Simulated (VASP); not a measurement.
# EuAl2Si2 with PBEsol + U: from relaxation to properties

Wanted: the relaxed cell of EuAl2Si2 and its properties. The steps: magnetic order: ferromagnetic, magnetic order: antiferromagnetic, q = (0, 0, 1/2), magnetic order: antiferromagnetic, q = (1/2, 1/2, 1/2), magnetic order: antiferromagnetic, q = (1/2, 1/2, 0), the orders side by side, relaxing cell and atoms (PBEsol + U), second relaxation, single point with fields (PBEsol + U), bands along the symmetry lines (PBEsol + U), total and projected DOS (PBEsol + U), vibrations at Γ (PBEsol + U), field gradients at the nuclei (PBEsol + U) and ionic relaxation at fixed cell (PBEsol + U), changed input. The start is a cell from a database of measured crystal structures.

Main program and level: VASP 6.6.1; PBEsol, DFT+U (Eu f 6 eV), spin-polarised from a ferromagnetic start (one magnetic atom a cell); plane waves and PAW (Eu, Al, Si), in the first sound run; inputs show where later runs differ.

### 1. The structure

Symmetry: P-3m1, No. 164, trigonal system. Conventional cell: a = 4.181 Å, b = 4.181 Å, c = 7.259 Å, α = 90.00°, β = 90.00°, γ = 120.00°. Eu has 6 Si at 3.07 Å nearest. Nearest to Al lie 4 Si at 2.54 to 2.67 Å. Si has 4 Al at 2.54 to 2.67 Å and 3 Eu at 3.07 Å nearest. Farther neighbours are not listed.

Coordinates:

```cif
data_structure
_symmetry_space_group_name_H-M 'P-3m1'
_symmetry_Int_Tables_number 164
_cell_length_a 4.1810
_cell_length_b 4.1810
_cell_length_c 7.2590
_cell_angle_alpha 90.000
_cell_angle_beta 90.000
_cell_angle_gamma 120.000
_cell_volume 109.89
loop_
_atom_site_label
_atom_site_type_symbol
_atom_site_symmetry_multiplicity
_atom_site_Wyckoff_symbol
_atom_site_fract_x
_atom_site_fract_y
_atom_site_fract_z
_atom_site_occupancy
Eu1 Eu 1 a 0.00000 0.00000 0.00000 1
Al1 Al 2 d 0.33333 0.66667 0.62980 1
Si1 Si 2 d 0.33333 0.66667 0.26170 1
```

### 2. Magnetic order: ferromagnetic

The properties of a magnet depend on its order, so a few collinear patterns are compared first on the cell as listed, beginning with all moments parallel. PBEsol restores the gradient expansion of exchange and is tuned for the cells of solids. A Hubbard U penalises fractional filling of the localised shell, which semilocal functionals favour.

INCAR reads:

```
SYSTEM = EuAl2Si2
PREC = Accurate
ENCUT = 450
EDIFF = 1E-06
NELM = 150
ISMEAR = 1
SIGMA = 0.2
LREAL = .FALSE.
ALGO = Normal
GGA = PS
NBANDS = 29
ISPIN = 2
MAGMOM = 7 0 0 0 0
LDAU = .TRUE.
LDAUTYPE = 2
LDAUL = 3 -1 -1
LDAUU = 6 0 0
LDAUJ = 0 0 0
LDAUPRINT = 1
LASPH = .TRUE.
LMAXMIX = 6
AMIX = 0.2
BMIX = 1E-04
AMIX_MAG = 0.8
BMIX_MAG = 1E-04
LORBIT = 11
LWAVE = .FALSE.
LCHARG = .FALSE.
KPAR = 8
ISIF = 2
```

POSCAR reads:

```
EuAl2Si2
1.0
    4.1810000000      0.0000000000      0.0000000000
   -2.0905000000      3.6208522132      0.0000000000
    0.0000000000      0.0000000000      7.2590000000
Eu Al Si
1 2 2
Direct
    0.0000000000      0.0000000000      0.0000000000
    0.3333333333      0.6666666667      0.6298000000
    0.6666666667      0.3333333333      0.3702000000
    0.3333333333      0.6666666667      0.2617000000
    0.6666666667      0.3333333333      0.7383000000
```

KPOINTS reads:

```
Automatic mesh
0
Gamma
6 6 3
0 0 0
```

PAW data sets: Eu, Al and Si (PBE family, release 64).

Launch:

```sh
mpirun -np 8 vasp_std
```

What it wrote:

```text
[banner, memory and clock lines left out]
running    8 mpi-ranks, on    1 nodes
 distrk:  each k-point on    1 cores,    8 groups
 distr:  one band on    1 cores,    1 groups

 POSCAR found type information on POSCAR EuAlSi
 POSCAR found :  3 types and       5 ions
|                                                                             |
|           W    W    AA    RRRRR   N    N  II  N    N   GGGG   !!!           |
|           W    W   A  A   R    R  NN   N  II  NN   N  G    G  !!!           |
|           W    W  A    A  R    R  N N  N  II  N N  N  G       !!!           |
|           W WW W  AAAAAA  RRRRR   N  N N  II  N  N N  G  GGG   !            |
|           WW  WW  A    A  R   R   N   NN  II  N   NN  G    G                |
|           W    W  A    A  R    R  N    N  II  N    N   GGGG   !!!           |
|                                                                             |
|     For optimal performance we recommend to set                             |
|       NCORE = 2 up to number-of-cores-per-socket                            |
|     NCORE specifies how many cores store one orbital (NPAR=cpu/NCORE).      |
|     This setting can greatly improve the performance of VASP for DFT.       |
|     The default, NCORE=1 might be grossly inefficient on modern             |
|     multi-core architectures or massively parallel machines. Do your        |
|     Unfortunately you need to use the default for GW and RPA                |
|     calculations (for HF NCORE is supported but not extensively tested      |
|     yet).                                                                   |
|                                                                             |

|                                                                             |
|               ----> ADVICE to this user running VASP <----                  |
|                                                                             |
|     You enforced a specific xc type in the INCAR file but a different       |
|     [... a line on the potential file left out ...]
|     I HOPE YOU KNOW WHAT YOU ARE DOING!                                     |
|                                                                             |

 LDA part: xc-table for (Slater+PW92), standard interpolation
 POSCAR, INCAR and KPOINTS ok, starting setup
 FFT: planning ... GRIDC
 FFT: planning ... GRID_SOFT
 FFT: planning ... GRID
 WAVECAR not read
 entering main loop
       N       E                     dE             d eps       ncg     rms          rms(c)
DAV:   1     0.152589357155E+03    0.15259E+03   -0.10442E+04  2860   0.293E+03
DAV:   2    -0.193763391130E+01   -0.15453E+03   -0.13797E+03  2915   0.372E+02
DAV:   3    -0.246049234905E+02   -0.22667E+02   -0.22273E+02  3081   0.878E+01
DAV:   4    -0.266210963807E+02   -0.20162E+01   -0.20061E+01  3788   0.201E+01
DAV:   5    -0.267410037295E+02   -0.11991E+00   -0.11981E+00  3407   0.572E+00    0.333E+01
DAV:   6    -0.323073122806E+02   -0.55663E+01   -0.10726E+00  3426   0.226E+01    0.183E+01
DAV:   7    -0.322453042520E+02    0.62008E-01   -0.10753E+00  3440   0.201E+01    0.126E+01
DAV:   8    -0.322318344512E+02    0.13470E-01   -0.21863E-01  3552   0.993E+00    0.929E+00
DAV:   9    -0.322213518711E+02    0.10483E-01   -0.39667E-02  3608   0.225E+00    0.525E+00
DAV:  10    -0.322229477474E+02   -0.15959E-02   -0.16402E-02  3304   0.179E+00    0.279E+00
DAV:  11    -0.322199877520E+02    0.29600E-02   -0.14893E-02  3211   0.284E+00    0.778E-01
DAV:  12    -0.322190719889E+02    0.91576E-03   -0.24821E-03  3029   0.356E-01    0.280E-01
DAV:  13    -0.322190145938E+02    0.57395E-04   -0.52173E-04  3694   0.312E-01    0.205E-01
DAV:  14    -0.322190123901E+02    0.22037E-05   -0.10517E-04  3177   0.471E-02    0.155E-01
DAV:  15    -0.322190128325E+02   -0.44240E-06   -0.26544E-05  3752   0.452E-02    0.743E-02
DAV:  16    -0.322190138145E+02   -0.98207E-06   -0.86487E-06  3216   0.412E-02
   1 F= -.32219014E+02 E0= -.32218923E+02  d E =-.273797E-03  mag=     7.0087
```

The job ended after 40 s (8 MPI ranks of Intel Xeon Platinum 8488C (Sapphire Rapids), shared host; peak memory 2.5 GiB).

The logs omit lines about the potential files and the build; timing stands in the text.

From OUTCAR (step 2):

```text
ion  position               nearest neighbor table
   1  0.000  0.000  0.000-   4 3.07   5 3.07   4 3.07   5 3.07   5 3.07   4 3.07
   2  0.333  0.667  0.630-   5 2.54   5 2.54   5 2.54   4 2.67   3 3.06   3 3.06   3 3.06
   3  0.667  0.333  0.370-   4 2.54   4 2.54   4 2.54   5 2.67   2 3.06   2 3.06   2 3.06
   4  0.333  0.667  0.262-   3 2.54   3 2.54   3 2.54   2 2.67   1 3.07   1 3.07   1 3.07
   5  0.667  0.333  0.738-   2 2.54   2 2.54   2 2.54   3 2.67   1 3.07   1 3.07   1 3.07

  LATTYP: Found a hexagonal cell.
 ALAT       =     4.1810000000
 C/A-ratio  =     1.7361875149

 Subroutine GETGRP returns: Found 12 space group operations
 (whereof 12 operations were pure point group operations)

The static configuration has the point symmetry D_3d.

 Found     17 irreducible k-points:

   k-points           NKPTS =     17   k-points in BZ     NKDIM =     17   number of bands    NBANDS=     29

   dimension x,y,z NGX =    30 NGY =   30 NGZ =   50
   dimension x,y,z NGXF=    60 NGYF=   60 NGZF=  100

   ENCUT  =  450.0 eV  33.07 Ry    5.75 a.u.   7.23  7.23 12.56*2*pi/ulx,y,z

   NELECT =      31.0000    total number of electrons

 k-points in reciprocal lattice and weights: Automatic mesh
   0.00000000  0.00000000  0.00000000       0.009
   0.16666667 -0.00000000  0.00000000       0.056
   0.33333333 -0.00000000  0.00000000       0.056
   0.50000000 -0.00000000  0.00000000       0.028
   0.16666667  0.16666667  0.00000000       0.056
   0.33333333  0.16666667  0.00000000       0.111
   0.33333333  0.33333333  0.00000000       0.019
   0.00000000  0.00000000  0.33333333       0.019
   0.16666667 -0.00000000  0.33333333       0.056
[...]
-0.16666667  0.50000000  0.33333333       0.111
   0.33333333  0.33333333  0.33333333       0.037

atom =   1  type =  1  l = 3

 onsite density matrix

spin component  1

  0.9675  0.0000 -0.0000 -0.0040  0.0000  0.0000  0.0000
  0.0000  0.9670  0.0000  0.0000  0.0037 -0.0000 -0.0000
 -0.0000  0.0000  0.9675 -0.0000  0.0000  0.0037 -0.0000
 -0.0040  0.0000 -0.0000  0.9698 -0.0000 -0.0000  0.0000
  0.0000  0.0037  0.0000 -0.0000  0.9675 -0.0000 -0.0000
  0.0000 -0.0000  0.0037 -0.0000 -0.0000  0.9670  0.0000
  0.0000 -0.0000 -0.0000  0.0000 -0.0000  0.0000  0.9732

spin component  2

  0.0009 -0.0000 -0.0000  0.0008  0.0000 -0.0000 -0.0000
 -0.0000  0.0020 -0.0000 -0.0000 -0.0002 -0.0000  0.0000
 -0.0000 -0.0000  0.0010 -0.0000 -0.0000 -0.0002 -0.0000
  0.0008 -0.0000 -0.0000  0.0009  0.0000 -0.0000 -0.0000
  0.0000 -0.0002 -0.0000  0.0000  0.0010  0.0000 -0.0000
 -0.0000 -0.0000 -0.0002 -0.0000  0.0000  0.0020 -0.0000
 -0.0000  0.0000 -0.0000 -0.0000 -0.0000 -0.0000  0.0006

 occupancies and eigenvectors

  o =  0.0001  v =  0.0000  0.0000  0.0000  0.0000  0.0000  0.0000  0.0000  0.6990  0.0000  0.0000 -0.7151 -0.0000 -0.0000 -0.0000      0.0000  0.0000  0.0000  0.0000  0.0000  0.0000  0.0000  0.0000  0.0000  0.0000  0.0000  0.0000  0.0000  0.0000
  o =  0.0006  v =  0.0000  0.0000  0.0000  0.0000  0.0000  0.0000  0.0000  0.0000  0.0000  0.0000 -0.0000  0.0000  0.0000  1.0000      0.0000  0.0000  0.0000  0.0000  0.0000  0.0000  0.0000  0.0000  0.0000  0.0000  0.0000  0.0000  0.0000  0.0000
  o =  0.0009  v =  0.0000  0.0000  0.0000  0.0000  0.0000  0.0000  0.0000  0.0000  0.0000  0.9742  0.0000  0.0000  0.2256 -0.0000      0.0000  0.0000  0.0000  0.0000  0.0000  0.0000  0.0000  0.0000  0.0000  0.0000  0.0000  0.0000  0.0000  0.0000
  o =  0.0009  v =  0.0000  0.0000  0.0000  0.0000  0.0000  0.0000  0.0000 -0.0000  0.2256 -0.0000 -0.0000  0.9742 -0.0000 -0.0000      0.0000  0.0000  0.0000  0.0000  0.0000  0.0000  0.0000  0.0000  0.0000  0.0000  0.0000  0.0000  0.0000  0.0000
  o =  0.0017  v =  0.0000  0.0000  0.0000  0.0000  0.0000  0.0000  0.0000 -0.7151 -0.0000  0.0000 -0.6990  0.0000 -0.0000  0.0000      0.0000  0.0000  0.0000  0.0000  0.0000  0.0000  0.0000  0.0000  0.0000  0.0000  0.0000  0.0000  0.0000  0.0000
  o =  0.0020  v =  0.0000  0.0000  0.0000  0.0000  0.0000  0.0000  0.0000 -0.0000  0.0000 -0.2256 -0.0000 -0.0000  0.9742 -0.0000      0.0000  0.0000  0.0000  0.0000  0.0000  0.0000  0.0000  0.0000  0.0000  0.0000  0.0000  0.0000  0.0000  0.0000
  o =  0.0020  v =  0.0000  0.0000  0.0000  0.0000  0.0000  0.0000  0.0000 -0.0000  0.9742  0.0000 -0.0000 -0.2256 -0.0000  0.0000      0.0000  0.0000  0.0000  0.0000  0.0000  0.0000  0.0000  0.0000  0.0000  0.0000  0.0000  0.0000  0.0000  0.0000
  o =  0.9635  v =  0.0000  0.0000 -0.6833  0.0000 -0.0000  0.7301 -0.0000  0.0000  0.0000  0.0000  0.0000  0.0000  0.0000  0.0000      0.0000  0.0000  0.0000  0.0000  0.0000  0.0000  0.0000  0.0000  0.0000  0.0000  0.0000  0.0000  0.0000  0.0000
  o =  0.9635  v = -0.0000  0.7301  0.0000 -0.0000 -0.6833 -0.0000 -0.0000  0.0000  0.0000  0.0000  0.0000  0.0000  0.0000  0.0000      0.0000  0.0000  0.0000  0.0000  0.0000  0.0000  0.0000  0.0000  0.0000  0.0000  0.0000  0.0000  0.0000  0.0000
  o =  0.9645  v =  0.7989  0.0000  0.0000  0.6015 -0.0000 -0.0000 -0.0000  0.0000  0.0000  0.0000  0.0000  0.0000  0.0000  0.0000      0.0000  0.0000  0.0000  0.0000  0.0000  0.0000  0.0000  0.0000  0.0000  0.0000  0.0000  0.0000  0.0000  0.0000
  o =  0.9710  v =  0.0000  0.0000 -0.7301 -0.0000  0.0000 -0.6833  0.0000  0.0000  0.0000  0.0000  0.0000  0.0000  0.0000  0.0000      0.0000  0.0000  0.0000  0.0000  0.0000  0.0000  0.0000  0.0000  0.0000  0.0000  0.0000  0.0000  0.0000  0.0000
  o =  0.9710  v = -0.0000 -0.6833 -0.0000  0.0000 -0.7301 -0.0000 -0.0000  0.0000  0.0000  0.0000  0.0000  0.0000  0.0000  0.0000      0.0000  0.0000  0.0000  0.0000  0.0000  0.0000  0.0000  0.0000  0.0000  0.0000  0.0000  0.0000  0.0000  0.0000
  o =  0.9728  v = -0.6015  0.0000 -0.0000  0.7989  0.0000 -0.0000 -0.0000  0.0000  0.0000  0.0000  0.0000  0.0000  0.0000  0.0000      0.0000  0.0000  0.0000  0.0000  0.0000  0.0000  0.0000  0.0000  0.0000  0.0000  0.0000  0.0000  0.0000  0.0000
  o =  0.9732  v =  0.0000  0.0000 -0.0000 -0.0000  0.0000 -0.0000 -1.0000  0.0000  0.0000  0.0000  0.0000  0.0000  0.0000  0.0000      0.0000  0.0000  0.0000  0.0000  0.0000  0.0000  0.0000  0.0000  0.0000  0.0000  0.0000  0.0000  0.0000  0.0000

 average (electrostatic) potential at core
       1 -35.6592       2 -75.2733       3 -75.2733       4 -83.4387       5 -83.4387

 E-fermi :   4.9491

 spin component 1
 k-point     1 :       0.0000    0.0000    0.0000
  band No.  band energies     occupation
    ...
     12       3.7640      1.00000
     13       3.8477      1.00000
     14       3.9205      1.00000
     15       3.9205      1.00000
     16       3.9873      1.00000
     17       5.2706     -0.02271
     18       5.5591     -0.00007
     19       5.5591     -0.00007
     20       5.8413     -0.00000
     21       6.0794     -0.00000
    ...

 k-point     2 :       0.1667   -0.0000    0.0000
  band No.  band energies     occupation
    ...
     14       3.9249      1.00000
     15       3.9379      1.00000
     16       4.0314      1.00000
     17       4.2259      1.00000
     18       4.8092      0.95965
     19       4.9537      0.48061
     20       5.7667     -0.00000
     21       6.7235     -0.00000
     22       7.2662     -0.00000
     23       7.3723     -0.00000
    ...

 k-point     3 :       0.3333   -0.0000    0.0000
  band No.  band energies     occupation
    ...
     15       3.9054      1.00000
     16       3.9864      1.00000
     17       4.0316      1.00000
     18       4.1546      1.00000
     19       4.1703      1.00000
     20       5.0141      0.24031
     21       6.9566     -0.00000
     22       7.6679     -0.00000
     23       7.9574     -0.00000
     24       8.1908     -0.00000
    ...

 k-point     4 :       0.5000   -0.0000    0.0000
  band No.  band energies     occupation
    ...
     16       3.9551      1.00000
     17       3.9760      1.00000
     18       4.0149      1.00000
     19       4.0661      1.00000
     20       4.6619      1.03039
     21       6.7906     -0.00000
     22       7.5731     -0.00000
     23       8.4801     -0.00000
     24       9.0963      0.00000
     25       9.3882      0.00000
    ...

 k-point     5 :       0.1667    0.1667    0.0000
  band No.  band energies     occupation
    ...
     15       3.9372      1.00000
     16       3.9675      1.00000
     17       4.0235      1.00000
     18       4.0571      1.00000
     19       4.5353      1.00636
     20       6.2961     -0.00000
     21       6.9461     -0.00000
     22       7.5269     -0.00000
     23       7.8685     -0.00000
     24       8.0051     -0.00000
    ...

 k-point     6 :       0.3333    0.1667    0.0000
  band No.  band energies     occupation
    ...
     15       3.9198      1.00000
     16       3.9431      1.00000
     17       3.9695      1.00000
     18       3.9770      1.00000
     19       4.0390      1.00000
     20       6.3736     -0.00000
     21       7.0336     -0.00000
     22       7.6418     -0.00000
     23       8.0817     -0.00000
     24       8.5609     -0.00000
    ...

  Total       -0.9494599     -0.9494599     -2.5926411      0.0000000      0.0000000      0.0000000
  in kB      -13.8426566    -13.8426566    -37.7994273      0.0000000      0.0000000      0.0000000
  external PRESSURE =     -21.8282469 kB  Pullay stress =       0.0000000 kB

  energy-cutoff  :      450.00
  volume of cell :      109.89
      direct lattice vectors                 reciprocal lattice vectors
     4.181000000  0.000000000  0.000000000     0.239177230  0.138089038  0.000000000
    -2.090500000  3.620852213  0.000000000     0.000000000  0.276178077  0.000000000
     0.000000000  0.000000000  7.259000000     0.000000000  0.000000000  0.137760022

 POSITION                                       TOTAL-FORCE (eV/Angst)
 -----------------------------------------------------------------------------------
      0.00000      0.00000      0.00000         0.000000      0.000000     -0.000000
     -0.00000      2.41390      4.57172        -0.000000      0.000000     -0.061364
      2.09050      1.20695      2.68728         0.000000     -0.000000      0.061364
     -0.00000      2.41390      1.89968         0.000000      0.000000      0.470280
      2.09050      1.20695      5.35932         0.000000      0.000000     -0.470280
 -----------------------------------------------------------------------------------
    total drift:                               -0.000000     -0.000000      0.000000

  FREE ENERGIE OF THE ION-ELECTRON SYSTEM (eV)
  ---------------------------------------------------
  free  energy   TOTEN  =       -32.2190138145 eV

  energy  without entropy=      -32.2187400177  energy(sigma->0) =      -32.21892255

 total charge
# of ion       s       p       d       f       tot
--------------------------------------------------
    1        2.033   5.734   0.330   6.779  14.876
    2        0.397   0.353   0.000   0.000   0.750
    3        0.397   0.353   0.000   0.000   0.750
    4        0.775   0.929   0.000   0.000   1.703
    5        0.775   0.929   0.000   0.000   1.703
--------------------------------------------------
tot          4.375   8.299   0.330   6.779  19.783

 magnetization (x)
# of ion       s       p       d       f       tot
--------------------------------------------------
    1       -0.010  -0.100   0.065   6.764   6.718
    2       -0.001  -0.004   0.000   0.000  -0.005
    3       -0.001  -0.004   0.000   0.000  -0.005
    4       -0.007  -0.017   0.000   0.000  -0.024
    5       -0.007  -0.017   0.000   0.000  -0.024
--------------------------------------------------
tot         -0.027  -0.141   0.065   6.764   6.660

[... 6 further parts left out ...]
```

The k-mesh is coarse for a metal. The PAW data sets were made with PBE, which is usual practice but a small mismatch for other functionals. At this level the cell is under a tension of 2.2 GPa, so at these settings it is away from equilibrium.

This step gave:

```
SCF cycles                                        : 16
electrons                                         : 31
bands                                             : 29
irreducible k-points                              : 17
symmetry operations                               : 12
free energy (TOTEN)                               : -32.22 eV
energy at zero smearing                           : -32.22 eV
Fermi energy                                      : 4.949 eV
pressure                                          : -2.183 GPa
moment of the cell, from the last line of the log : 7.009 μB
metallic                                          : yes
```

Spin moment in the PAW sphere by atom:

| atom | spin moment in the PAW sphere (μB) |
| --- | --- |
| Eu1 | 6.72 |
| Al2 | -0.01 |
| Al3 | -0.01 |
| Si4 | -0.02 |
| Si5 | -0.02 |

Force by atom:

| atom | x (eV/Å) | y (eV/Å) | z (eV/Å) | size |
| --- | --- | --- | --- | --- |
| Eu1 | 0.000 | 0.000 | 0.000 | 0.000 |
| Al2 | 0.000 | 0.000 | -0.061 | 0.061 |
| Al3 | 0.000 | 0.000 | 0.061 | 0.061 |
| Si4 | 0.000 | 0.000 | 0.470 | 0.470 |
| Si5 | 0.000 | 0.000 | -0.470 | 0.470 |

The run ends ferromagnetic with a largest moment of 6.72 μB, and the mesh shows no gap.

(Continued in part 2 of 12.)

[Lines on the potential files, build, host, timing and source positions are cut from VASP's logs without a mark.]

[Logs are printed without paths, hosts, clocks, repeated set-up lines and the standing remarks that a program may print on its own settings, such as how far it seeks lower states.]

[Hosts, paths, dates, database ids (printed as entryN), source tags and the programs' standing remarks are cut or masked in the printed files.]

[A measured line is paired with the nearest computed mode of its activity, which favours agreement.]

[In band tables of VASP the shares of atoms and orbitals are scaled to a sum of 1 inside the atoms' spheres.]
